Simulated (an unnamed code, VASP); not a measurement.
**Cross-check of GaSb between VASP and the unnamed code**

Wanted: the spread between two codes on one cell, functional and k mesh. The cell is generated by rule, not measured, and may not be a known phase. The structure shown is the end of the unnamed-code relaxation below.

Calculated with the unnamed code; plane waves, with VASP 6.6.1 beside it; PBEsol.

### Step 1. The structure

It takes space group I-4m2 (No. 119, tetragonal). The conventional cell has a = 4.306 Å, b = 4.306 Å, c = 6.115 Å, α = 90.00°, β = 90.00°, γ = 90.00°. Ga has 4 Sb at 2.64 Å nearest. Sb has 4 Ga at 2.64 Å nearest. Farther neighbours are not listed.

### Step 2. The unnamed code: relaxation, PBEsol

The unnamed code runs on its default PAW (the set named soft_2) files.

This run makes the geometry at which the two programs are then compared.

input.yaml

```yaml
crystal:
  lattice:
    - [4.306, 0.0, 0.0]
    - [0.0, 4.306, 0.0]
    - [0.0, 0.0, 6.3112774803]
  atoms:
    - { symbol: Ga, position: [0.0, 0.0, 0.0] }
    - { symbol: Sb, position: [0.5, 0.0, 0.25] }
    - { symbol: Ga, position: [0.5, 0.5, 0.5] }
    - { symbol: Sb, position: [0.0, 0.5, 0.75] }
kpoints:
  mp_grid: { grid: [6, 6, 4] }
scf:
  occupations: { method: fixed }
  max_iter: 120
hamiltonian:
  xc: pbesol
output: {}
relax:
  f_tol: 0.01
  max_steps: 40
  cell: { fix: [a, b, angles] }
```

Command:

```sh
dft run input.yaml --threads 4 --pin off --max-ram 8192MiB --backend cpu --events-out ev --progress --plain --runs-dir out
```

Numbers of over 12 decimals in the logs are rounded to 6 here.

Output:

```text
Engine: dft, aarch64-unknown-linux-gnu
Pseudopotentials: kind: paw
Pseudopotential: Ga, paw, valence charge 13, recommended cutoff 420 eV (normal), Ga.paw
Pseudopotential: Sb, paw, valence charge 15, recommended cutoff 420 eV (normal), Sb.paw
Functional definition: PBEsol
  exchange = pbesol_x
  correlation = pbesol_c
Crystal: 4 atoms, lattice volume = 117.021 Å³
Basis set: ecut = 420 eV, 2269 PW (Γ), exchange–correlation on 60×60×90 points (8 copies of the dense FFT grid, shifted against one another)
Bands: 34, of which v1, the nominal top of the filled ones, is band 28 counted from 1 (27 counted from 0)
Symmetry: 16 space group operations
Space group: I-4m2 (ITA 119), of the structure as read, at distance tolerance 4.9e-5 Å
k-points: 30 of 144 (time reversal used)
Non-local potential: Ga, projectors of the file, l = 0: 2, l = 1: 2, l = 2: 3, l = 3: 1
Non-local potential: Sb, projectors of the file, l = 0: 2, l = 1: 2, l = 2: 2, l = 3: 2
PAW form: soft (Blöchl's): semilocal exchange-correlation on the pseudo side does not see the compensation charge
PAW frozen core: Ga, regenerated for the run's functional, and the local potential with it (the file was generated under x = pbe(κ = 0.804, μ = 0.219515), c = pbe(β = 0.066725))
PAW frozen core: Sb, regenerated for the run's functional, and the local potential with it (the file was generated under x = pbe(κ = 0.804, μ = 0.219515), c = pbe(β = 0.066725))
PAW one-centre angular grid: Ga, 590 points (default); XC on 64 Gauss nodes
PAW one-centre angular grid: Sb, 590 points (default); XC on 64 Gauss nodes
Initial density: superposition of atomic densities (neutral atoms: chi_scale 0, normalization atom), corrected by the library's trained network
Initial wavefunctions: pseudopotential atomic-orbital guess
Functional: x = pbesol(κ = 0.804, μ = 0.123457), c = pbesol(β = 0.046)
SCF iter   1: F=—  HF=-20303.023503 eV  |F-HF|=—  |Δ(HF+E_count)|=         —  Δρ=2.63e-3  dr2=9.85e-3  ethr=1.77e-3  ⟨swp⟩=5.0  Hψ=3493  notcnv=0  defer=111
preconditioner: auto → Resta (q_TF=auto, 2.413 Å⁻¹)  ε∞=3.3  [insulator: Δε(μ)=0.000 eV  Ē_g=13.698 eV  n_scr=28 (ndim 8)  ℏωp=20.6 eV  f_vac=0.097  ε∞_Penn≈3.3]
SCF iter   2: F=—  HF=-20303.017458 eV  |F-HF|=—  |Δ(HF+E_count)|=   6.05e-3  Δρ=1.46e-3  dr2=3.36e-3  ethr=1.76e-5  ⟨swp⟩=2.3  Hψ=1844  notcnv=0  defer=120
SCF iter   3: F=—  HF=-20303.017348 eV  |F-HF|=—  |Δ(HF+E_count)|=   1.09e-4  Δρ=3.71e-4  dr2=2.15e-4  ethr=6.00e-6  ⟨swp⟩=2.0  Hψ=1868  notcnv=0  defer=120
SCF iter   4: F=—  HF=-20303.017393 eV  |F-HF|=—  |Δ(HF+E_count)|=   4.43e-5  Δρ=1.68e-4  dr2=5.56e-5  ethr=3.84e-7  ⟨swp⟩=2.0  Hψ=1807  notcnv=0  defer=120
SCF iter   5: F=—  HF=-20303.017395 eV  |F-HF|=—  |Δ(HF+E_count)|=   2.21e-6  Δρ=1.07e-4  dr2=1.53e-5  ethr=9.93e-8  ⟨swp⟩=2.0  Hψ=1507  notcnv=0  defer=81
SCF iter   6: F=—  HF=-20303.017397 eV  |F-HF|=—  |Δ(HF+E_count)|=   2.58e-6  Δρ=1.97e-5  dr2=8.70e-7  ethr=2.73e-8  ⟨swp⟩=2.0  Hψ=1507  notcnv=0  defer=96
SCF iter   7: F=-20303.017399 eV  HF=-20303.017399 eV  |F-HF|=6.15e-8  |Δ(HF+E_count)|=   1.43e-6  Δρ=6.69e-6  dr2=5.98e-8  ethr=1.79e-10  ⟨swp⟩=3.0  Hψ=3838  notcnv=0
SCF 1 converged in 7 iterations: F = -20303.017399 eV  dr2 = 5.98e-8
  greatest PAW one-centre occupation: 0.996 electrons in one spin orbital (limit 2), on the Sb atom at site 3 (counted from 0), in its partial waves of l = 2
relax step   1: F+E_penalty+E_count = -20303.01739895 eV  Δ(F+E_penalty+E_count) = +0.000e0 eV  max|allowed force component| = 2.429e-17 eV/Å  Δτ_max = 0.0000 Å  P = -1.160 GPa  Ω = 117.021 Å³  fix = [a, b, alpha, beta, gamma]  reactions: a -0.533, b -0.533 GPa  (7 SCF iters, dr2 threshold 1.00e-7 eV, accepted)
[...]
relax step   2: F+E_penalty+E_count = -20303.04271054 eV  Δ(F+E_penalty+E_count) = -2.531e-2 eV  max|allowed force component| = 1.284e-16 eV/Å  Δτ_max = 0.0000 Å  P = +0.747 GPa  Ω = 112.442 Å³  energy of the carried Pulay correction = +9.245e-4 eV  fix = [a, b, alpha, beta, gamma]  reactions: a +0.768, b +0.768 GPa  (6 SCF iters, dr2 threshold 4.00e-7 eV, accepted)
[...]
relax step   3: F+E_penalty+E_count = -20303.04452127 eV  Δ(F+E_penalty+E_count) = -1.811e-3 eV  max|allowed force component| = 1.527e-16 eV/Å  Δτ_max = 0.0000 Å  P = +0.247 GPa  Ω = 113.475 Å³  energy of the carried Pulay correction = +7.127e-4 eV  fix = [a, b, alpha, beta, gamma]  reactions: a +0.407, b +0.407 GPa  (4 SCF iters, dr2 threshold 4.00e-7 eV, accepted)
[...]
relax step   4: F+E_penalty+E_count = -20303.04456351 eV  Δ(F+E_penalty+E_count) = -4.224e-5 eV  max|allowed force component| = 1.475e-16 eV/Å  Δτ_max = 0.0000 Å  P = +0.293 GPa  Ω = 113.377 Å³  energy of the carried Pulay correction = +7.326e-4 eV  fix = [a, b, alpha, beta, gamma]  reactions: a +0.440, b +0.440 GPa  (4 SCF iters, dr2 threshold 1.34e-8 eV, accepted)
[...]
relax step   5: F+E_penalty+E_count = -20303.04379601 eV  Δ(F+E_penalty+E_count) = +7.675e-4 eV  max|allowed force component| = 1.535e-16 eV/Å  Δτ_max = 0.0000 Å  P = +0.295 GPa  Ω = 113.377 Å³  fix = [a, b, alpha, beta, gamma]  reactions: a +0.442, b +0.442 GPa  stress off target by 1.38e-3 GPa on what of the cell is left free  SCF on the basis re-selected at this cell (its energy is not comparable with the rows above)  (6 SCF iters)
basis re-selected at this cell: Δ(F+E_penalty+E_count) = +7.675e-4 eV, ΔP = +0.002 GPa vs the last step (what re-selecting the basis moved, of the pressure what is left beyond the Pulay correction that the steps carried, after the strain that the cell walked since its last selection, with what the two solves' SCF thresholds leave and, on support functions, any second-order correction that the steps lacked; it is no m [...]
SCF converged after 6 iterations
Free energy (F): -20303.043796 eV
Harris-Foulkes:  -20303.043796 eV  (|F-HF|=3.64e-12)
Internal energy: -20303.043796 eV  (E = F + TS)
E sigma→0 (E₀):  -20303.043796 eV
Fermi energy:    7.703041 eV
--- Per-component energies (eV) ---
  E_band       = -523.038470
  E_kinetic    = 647.633182
  E_local      = -7807.304270  (includes V_loc(G=0)·N_el)
  E_nonlocal   = 1580.560062
  E_hartree    = 3589.184242
  E_xc         = -411.811940
  E_vxc        = -309.256845  (∫ρ·V_xc dr)
  E_paw        = -12899.462915  (= ΣΔE_a)
  E_vpaw       = -1813.038733  (= ΣTr[D̂ρ^β])
  E_aug_tail   = -0.000217  (compensation charges beyond the density's cutoff)
  E_ewald      = -5004.231612
  E_core_change = 2.389670  (= ΣΔE_core)
  E_smearing   = -0.000000  (= −TS)
  E_closure    = 0.000000  (closes the sum)
  Σ components = -20303.043796   (vs F -20303.043796, Δ=0.00e0)
--- Forces (eV/Å), atoms counted from 1 ---
  atom   1  Ga    -0.00000000     0.00000000     0.00000000
  atom   2  Sb     0.00000000    -0.00000000    -0.00000000
  atom   3  Ga    -0.00000000     0.00000000     0.00000000
  atom   4  Sb     0.00000000    -0.00000000    -0.00000000
  max |Σ_I F_I| component: 5.90e-17 eV/Å
--- Stress (GPa, compression-positive) ---
        0.441615       0.000000       0.000000
        0.000000       0.441615       0.000000
        0.000000       0.000000       0.001377
  P = ⅓ Tr σ = 0.2949 GPa (2.949 kbar)
--- Relaxed structure (4 steps of the walk, 4 accepted, 1 SCFs on fresh bases) ---
  F+E_penalty+E_count = -20303.04379601 eV   max|allowed force component| = 1.535e-16 eV/Å   (the final SCF, on the basis selected at the relaxed cell)
  cell:  # Å, volume = 113.3774 Å³
    - [4.306, 0.0, 0]
    - [0.0, 4.306, 0]
    - [0, 0, 6.114749]
  atoms:
    - { symbol: Ga, position: [0, 0, 0] }
    - { symbol: Sb, position: [0.5, 0, 0.25] }
    - { symbol: Ga, position: [0.5, 0.5, 0.5] }
    - { symbol: Sb, position: [0, 0.5, 0.750000] }
```

Wall time 10 s (4 threads of Arm Neoverse V1, shared host); peak memory 0.43 GiB.

Reading the cycles: dr2 is the Hartree energy of the density residual (eV), the measure of convergence; HF is the Harris–Foulkes estimate of the energy, which meets the free energy F at convergence.

### Step 3. VASP: single point, PBEsol

The same cell, functional and mesh now go to VASP, with its own data sets.

Lines of VASP's logs that name or quote its potential files are left out.

INCAR

```
SYSTEM = GaSb
PREC = Accurate
ENCUT = 500
EDIFF = 1E-06
NELM = 120
ISMEAR = 0
SIGMA = 0.01
LREAL = .FALSE.
ALGO = Normal
GGA = PS
NBANDS = 24
LORBIT = 11
LWAVE = .FALSE.
LCHARG = .FALSE.
ISIF = 2
LASPH = .TRUE.
GGA_COMPAT = .FALSE.
```

POSCAR

```
GaSb
1.0
    4.3060000000      0.0000000000      0.0000000000
    0.0000000000      4.3060000000      0.0000000000
    0.0000000000      0.0000000000      6.1147485822
Ga Sb
2 2
Direct
    0.0000000000      0.0000000000      0.0000000000
    0.5000000000      0.5000000000      0.5000000000
    0.5000000000      0.0000000000      0.2500000000
    0.0000000000      0.5000000000      0.7500000000
```

KPOINTS

```
Automatic mesh
0
Gamma
6 6 4
0 0 0
```

Potentials, in the order of the species: Ga_d and Sb (PBE family, release 64).

Command:

```sh
mpirun -np 1 vasp_std
```

Output:

```text
[banner, memory and clock lines left out]
running    1 mpi-ranks, on    1 nodes
 distrk:  each k-point on    1 cores,    1 groups
 distr:  one band on    1 cores,    1 groups

 POSCAR found type information on POSCAR GaSb
 POSCAR found :  2 types and       4 ions
|                                                                             |
|               ----> ADVICE to this user running VASP <----                  |
|                                                                             |
|     You enforced a specific xc type in the INCAR file but a different       |
|     [... a line on the potential file left out ...]
|     I HOPE YOU KNOW WHAT YOU ARE DOING!                                     |
|                                                                             |

 LDA part: xc-table for (Slater+PW92), standard interpolation
 POSCAR, INCAR and KPOINTS ok, starting setup
 FFT: planning ... GRIDC
 FFT: planning ... GRID_SOFT
 FFT: planning ... GRID
 WAVECAR not read
 entering main loop
       N       E                     dE             d eps       ncg     rms          rms(c)
DAV:   1     0.217823622960E+03    0.21782E+03   -0.16441E+04  1456   0.182E+03
DAV:   2     0.494840717882E+01   -0.21288E+03   -0.20785E+03  1656   0.415E+02
DAV:   3    -0.159649782257E+02   -0.20913E+02   -0.20657E+02  1768   0.110E+02
DAV:   4    -0.164742894023E+02   -0.50931E+00   -0.50916E+00  1616   0.195E+01
DAV:   5    -0.164895340674E+02   -0.15245E-01   -0.15244E-01  1872   0.309E+00    0.454E+00
DAV:   6    -0.163370180223E+02    0.15252E+00   -0.21188E-01  2040   0.667E+00    0.264E+00
DAV:   7    -0.162833608673E+02    0.53657E-01   -0.11922E-01  1608   0.266E+00    0.451E-01
DAV:   8    -0.162838940808E+02   -0.53321E-03   -0.18224E-02  1744   0.167E+00    0.115E-01
DAV:   9    -0.162843372324E+02   -0.44315E-03   -0.13761E-03  1616   0.385E-01    0.363E-02
DAV:  10    -0.162843780874E+02   -0.40855E-04   -0.19827E-04  1800   0.182E-01    0.128E-02
DAV:  11    -0.162843964878E+02   -0.18400E-04   -0.37541E-05  1984   0.418E-02    0.406E-03
DAV:  12    -0.162843988063E+02   -0.23185E-05   -0.37418E-06  1504   0.103E-02    0.194E-03
DAV:  13    -0.162843988219E+02   -0.15600E-07   -0.22060E-07   992   0.545E-03
   1 F= -.16284399E+02 E0= -.16284399E+02  d E =-.173042E-06
```

From OUTCAR (step 3):

```text
ion  position               nearest neighbor table
   1  0.000  0.000  0.000-   3 2.64   4 2.64   4 2.64   3 2.64
   2  0.500  0.500  0.500-   3 2.64   4 2.64   3 2.64   4 2.64
   3  0.500  0.000  0.250-   1 2.64   2 2.64   2 2.64   1 2.64
   4  0.000  0.500  0.750-   1 2.64   2 2.64   1 2.64   2 2.64

  LATTYP: Found a simple tetragonal cell.
 ALAT       =     4.3060000000
 C/A-ratio  =     1.4200530846

 Subroutine GETGRP returns: Found  8 space group operations
 (whereof  8 operations were pure point group operations)

The static configuration has the point symmetry D_2d.

 Found     30 irreducible k-points:

   k-points           NKPTS =     30   k-points in BZ     NKDIM =     30   number of bands    NBANDS=     24

   dimension x,y,z NGX =    32 NGY =   32 NGZ =   48
   dimension x,y,z NGXF=    64 NGYF=   64 NGZF=   96

   ENCUT  =  500.0 eV  36.75 Ry    6.06 a.u.   7.85  7.85 11.15*2*pi/ulx,y,z

   NELECT =      36.0000    total number of electrons

 k-points in reciprocal lattice and weights: Automatic mesh
   0.00000000  0.00000000  0.00000000       0.007
   0.16666667  0.00000000  0.00000000       0.028
   0.33333333  0.00000000  0.00000000       0.028
   0.50000000  0.00000000  0.00000000       0.014
   0.16666667  0.16666667  0.00000000       0.028
   0.33333333  0.16666667  0.00000000       0.056
   0.50000000  0.16666667  0.00000000       0.028
   0.33333333  0.33333333  0.00000000       0.028
   0.50000000  0.33333333  0.00000000       0.028
[...]
0.50000000  0.33333333  0.50000000       0.028
   0.50000000  0.50000000  0.50000000       0.007

 average (electrostatic) potential at core
       1 -65.4660       2 -65.4660       3 -87.3950       4 -87.3950

 E-fermi :   4.8685

 k-point     1 :       0.0000    0.0000    0.0000
  band No.  band energies     occupation
    ...
     14       2.2283      2.00000
     15       2.2283      2.00000
     16       4.8163      2.00000
     17       4.8425      1.99977
     18       4.8425      1.99977
     19       4.8933      0.00046
     20       5.6825      0.00000
     21       5.9898      0.00000
     22       7.5831      0.00000
     23       7.5831      0.00000
    ...

 k-point     2 :       0.1667    0.0000    0.0000
  band No.  band energies     occupation
    ...
     14       1.4986      2.00000
     15       2.4050      2.00000
     16       2.7261      2.00000
     17       4.0811      2.00000
     18       4.7169      2.00000
     19       5.9855      0.00000
     20       6.1722      0.00000
     21       7.3542      0.00000
     22       7.7816      0.00000
     23       7.7984      0.00000
    ...

 k-point     3 :       0.3333    0.0000    0.0000
  band No.  band energies     occupation
    ...
     14       0.7599      2.00000
     15       1.0289      2.00000
     16       2.7066      2.00000
     17       2.9013      2.00000
     18       4.2878      2.00000
     19       6.4142      0.00000
     20       6.6920      0.00000
     21       8.3919      0.00000
     22       8.4870      0.00000
     23       9.6270      0.00000
    ...

  Total        0.3750264      0.3750264      0.0615511      0.0000000      0.0000000     -0.0000000
  in kB        5.2996329      5.2996329      0.8698009      0.0000000      0.0000000     -0.0000000
  external PRESSURE =       3.8230222 kB  Pullay stress =       0.0000000 kB

  energy-cutoff  :      500.00
  volume of cell :      113.38
      direct lattice vectors                 reciprocal lattice vectors
     4.306000000  0.000000000  0.000000000     0.232234092  0.000000000  0.000000000
     0.000000000  4.306000000  0.000000000     0.000000000  0.232234092  0.000000000
     0.000000000  0.000000000  6.114748582     0.000000000  0.000000000  0.163539022

 POSITION                                       TOTAL-FORCE (eV/Angst)
 -----------------------------------------------------------------------------------
      0.00000      0.00000      0.00000        -0.000000      0.000000      0.000000
      2.15300      2.15300      3.05737         0.000000     -0.000000     -0.000000
      2.15300      0.00000      1.52869        -0.000000     -0.000000      0.000000
      0.00000      2.15300      4.58606        -0.000000     -0.000000      0.000000
 -----------------------------------------------------------------------------------
    total drift:                                0.000000      0.000000     -0.000000

  FREE ENERGIE OF THE ION-ELECTRON SYSTEM (eV)
  ---------------------------------------------------
  free  energy   TOTEN  =       -16.2843988219 eV

  energy  without entropy=      -16.2843986488  energy(sigma->0) =      -16.28439874

 total charge
# of ion       s       p       d       tot
------------------------------------------
    1        0.907   0.775   9.964  11.647
    2        0.907   0.775   9.964  11.647
    3        1.129   1.344   0.028   2.500
    4        1.129   1.344   0.028   2.500
--------------------------------------------------
tot          4.072   4.238  19.984  28.294

[... 3 further parts left out ...]
```

The run ends at a pressure of 0.38 GPa.

### Step 4. Side by side

Known differences besides the potentials themselves: fixed occupations in the unnamed code, narrow Gaussian smearing in VASP; the data sets hold 56 valence electrons in the unnamed code (on its default PAW (the set named soft_2) files) and 36 in VASP; the cutoff is 420 eV in the unnamed code and 500 eV in VASP; the unnamed code makes its cores anew for this functional, VASP keeps those of its PBE data sets; the unnamed code's pressure holds a Pulay correction, VASP's none. Total energies have different zeros and are not compared.

The two programs side by side:

| quantity | unnamed code | VASP | difference |
| --- | --- | --- | --- |
| pressure (GPa) | 0.29 | 0.38 | -0.09 |
| gap on the k mesh (eV) | 0.038 | 0.051 | -0.013 |

A gap on the mesh is an upper bound, since the band edges may lie between its points.

### Step 5. Outcome

```
difference in gap on the k mesh (single point, PBEsol) : -0.013 eV
```

**Reading.** The difference in gap on the k mesh is -0.013 eV (single point, PBEsol), within the 0.08 eV picked in this series as the mark of a large difference. The data sets hold unlike numbers of valence electrons (56 in the unnamed code and 36 in VASP), so part of the differences may come from the potentials. Such differences can come from data sets, numerical settings and the points named under the comparisons, not from the functional's error against experiment.

[Lines on the potential files, build, host, timing and source positions are cut from VASP's logs without a mark.]

[Logs are printed without paths, hosts, clocks, repeated set-up lines and the standing remarks that a program may print on its own settings, such as how far it seeks lower states.]

[Hosts, paths, dates, database ids (printed as entryN), source tags and the programs' standing remarks are cut or masked in the printed files.]

[VASP runs that did not converge can be left out without a line of their own.]
